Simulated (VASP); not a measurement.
All values below come from HSE06 screened hybrid, VASP's PBE PAW potentials (set 64) (plane waves; VASP 6.6.1).

VASP ran on this input.

### KPOINTS
```
Automatic mesh
0
Gamma
1 1 1
0 0 0
```

### INCAR
```
! general
SYSTEM    =  Ga36HN36
PREC      =  Normal
ENCUT     =  400
LREAL     =  Auto
LASPH     =  .TRUE.
ISYM      =  0
NELECT    =  292.0

! electronic loop
EDIFF     =  1E-5   ! SCF stop (eV)
NELM      =  50
NELMIN    =  4
ALGO      =  Normal   ! blocked Davidson
LMAXMIX   =  4

! smearing
ISMEAR    =  0   ! Gaussian
SIGMA     =  0.05   ! width (eV)

! functional
GGA       =  PE   ! PBE
LHFCALC   =  .TRUE.
AEXX      =  0.25
HFSCREEN  =  0.2   ! 1/Angstrom
PRECFOCK  =  Fast

! ions
ISIF      =  0

! output
LWAVE     =  .FALSE.
LCHARG    =  .FALSE.
```

POSCAR:
```
Ga36HN36
21.1125680
  0.2305886187  -0.3993911976   0.0000000000
  0.2305886187   0.3993911976   0.0000000000
  0.0000000000   0.0000000000   0.4999999991
Ga N H
36 36 1
Cart
  0.0764444305  -0.0446410085   0.1240421042
  0.0767198180   0.0445266561   0.4999140982
  0.0773490587  -0.0440619897   0.3751153869
  0.0820606335   0.0415264772   0.2521784410
  0.1538490211   0.0894042211   0.1240449633
  0.1537519573   0.1777720934   0.4995957238
  0.1538021918   0.0884130014   0.3751630407
  0.1538433825   0.1782547954   0.2496332397
  0.2305427413   0.2219847529   0.1252177082
  0.2304343968   0.3105515454   0.4996189994
  0.2307286339   0.2219366945   0.3747314456
  0.2301333075   0.3103859777   0.2496698869
  0.1537904184  -0.1770944887   0.1269847788
  0.1537422925  -0.0889392066   0.4999133241
  0.1537845140  -0.1786160976   0.3759154001
  0.1538254480  -0.0830646194   0.2521388578
  0.2311248074  -0.0446656900   0.1240449636
  0.2308367582   0.0445339167   0.4998896280
  0.2302322367  -0.0440975102   0.3751273146
  0.2256419765   0.0415038367   0.2522039460
  0.3071504978   0.0884745584   0.1270376236
  0.3075013715   0.1775128780   0.0012231372
  0.3084563418   0.0893580129   0.3758803147
  0.3079484838   0.1772550054   0.2499679868
  0.2311383558  -0.3108816006   0.1270213409
  0.2305949180  -0.2218758466   0.0012056329
  0.2296963508  -0.3099881032   0.3759049709
  0.2303314458  -0.2221304445   0.2499342513
  0.3076176166  -0.1774049933   0.1251957406
  0.3076507084  -0.0888407560   0.4996049698
  0.3074549672  -0.1774312359   0.3747155203
  0.3080779312  -0.0890304210   0.2496374663
  0.3843797916  -0.0444916186   0.1252282142
  0.3843303377   0.0444149786   0.0012171488
  0.3843887656  -0.0442157160   0.3747266917
  0.3844551238   0.0448750585   0.2499840385
  0.0739539445  -0.0460893408   0.2165313198
  0.0768692965   0.0444696910   0.0938348941
  0.0768122228  -0.0443733563   0.4693697868
  0.0750892983   0.0455444520   0.3468342229
  0.1538636932   0.0923373907   0.2165050205
  0.1537856070   0.1781781768   0.0932093255
  0.1537606845   0.0888911856   0.4693971842
  0.1537968458   0.1774474501   0.3440580997
  0.2307428344   0.2219341256   0.2191439575
  0.2301135907   0.3103680023   0.0932351962
  0.2308474303   0.2217936456   0.4689092059
  0.2308298789   0.3108175886   0.3440798934
  0.1538251056  -0.1757510380   0.2208523313
  0.1537692981  -0.0889172833   0.0938245050
  0.1537496245  -0.1780576045   0.4701505572
  0.1537925189  -0.0908728288   0.3467865729
  0.2336691763  -0.0461017631   0.2165399807
  0.2307875415   0.0444462559   0.0938172457
  0.2306690987  -0.0443820615   0.4693771956
  0.2324931616   0.0455030794   0.3468422215
  0.3059464655   0.0878146383   0.2209038449
  0.3075477164   0.1774378819   0.0952944103
  0.3079946843   0.0890665941   0.4701218862
  0.3075340827   0.1775438648   0.3444800432
  0.2323241927  -0.3115616244   0.2208792701
  0.2306020908  -0.2219376226   0.0952721947
  0.2301309172  -0.3103313883   0.4701389423
  0.2306568030  -0.2218201285   0.3444583715
  0.3075297631  -0.1774609301   0.2191164886
  0.3080288830  -0.0890210490   0.0932161454
  0.3072501616  -0.1775917319   0.4689013360
  0.3073600728  -0.0885566740   0.3440764873
  0.3844017302  -0.0443382228   0.2191520107
  0.3844235810   0.0444631148   0.0952866276
  0.3843391794  -0.0440982968   0.4689067940
  0.3843978845   0.0444973981   0.3444835318
  0.1538012089   0.0000673742   0.2831020627
```

POTCAR, in this order: Ga N H (PBE.64 set). Program: vasp_gam. Read from the step before: WAVECAR.

What VASP printed:

File OSZICAR:
```
       N       E                     dE             d eps       ncg     rms          rms(c)
DAV:   1    -0.516109480530E+03   -0.51611E+03   -0.22721E+01   375   0.125E+01    0.952E+00
DAV:   2    -0.516268085861E+03   -0.15861E+00   -0.70334E-01   435   0.140E+00    0.653E+00
DAV:   3    -0.516219551160E+03    0.48535E-01   -0.17601E-02   417   0.348E-01    0.379E+00
DAV:   4    -0.516199015622E+03    0.20536E-01   -0.15094E-02   417   0.223E-01    0.214E+00
DAV:   5    -0.516192954539E+03    0.60611E-02   -0.40878E-03   408   0.116E-01    0.119E+00
DAV:   6    -0.516190759399E+03    0.21951E-02   -0.88778E-04   408   0.677E-02    0.659E-01
DAV:   7    -0.516190016880E+03    0.74252E-03   -0.34612E-04   417   0.455E-02    0.364E-01
DAV:   8    -0.516189776920E+03    0.23996E-03   -0.10397E-04   426   0.252E-02    0.202E-01
DAV:   9    -0.516189701522E+03    0.75398E-04   -0.36145E-05   318   0.142E-02    0.111E-01
DAV:  10    -0.516189680669E+03    0.20853E-04   -0.14198E-05   228   0.896E-03    0.608E-02
DAV:  11    -0.516189676486E+03    0.41829E-05   -0.57735E-06   234   0.456E-03
   1 F= -.51618968E+03 E0= -.51618968E+03  d E =-.253053E-18
```

**OUTCAR**
```
------------------------ aborting loop because EDIFF is reached ----------------------------------------
  volume of cell :      866.68
      direct lattice vectors                 reciprocal lattice vectors
     4.868317893 -8.432173817  0.000000000     0.102704879 -0.059296690  0.000000000
     4.868317893  8.432173817  0.000000000     0.102704879  0.059296690  0.000000000
     0.000000000  0.000000000 10.556283981     0.000000000  0.000000000  0.094730305
  FREE ENERGIE OF THE ION-ELECTRON SYSTEM (eV)
  ---------------------------------------------------
  free  energy   TOTEN  =      -516.1896764861 eV

  energy  without entropy=     -516.1896764861  energy(sigma->0) =     -516.18967649

  exchange ACFDT corr.  =         0.00000000  see jH, gK, PRB 81, 115126
```
(Selected blocks of OUTCAR.)

The cell is charged, with a uniform compensating background. The supercell is sampled at Γ alone, which is coarse: total energies, pressure and levels can be off, energies of defects by several tenths of an eV.

The cell is a supercell with a defect, built from GaN (wurtzite): H_i, charge -3. This is not a bound charge state of the defect: hydrogen takes up electrons only as far as H⁻, and the other two fill the bottom of GaN's conduction band. The cell's shape comes from a PBE relaxation. The run is not spin-polarised, so no state with unpaired spins was tried.
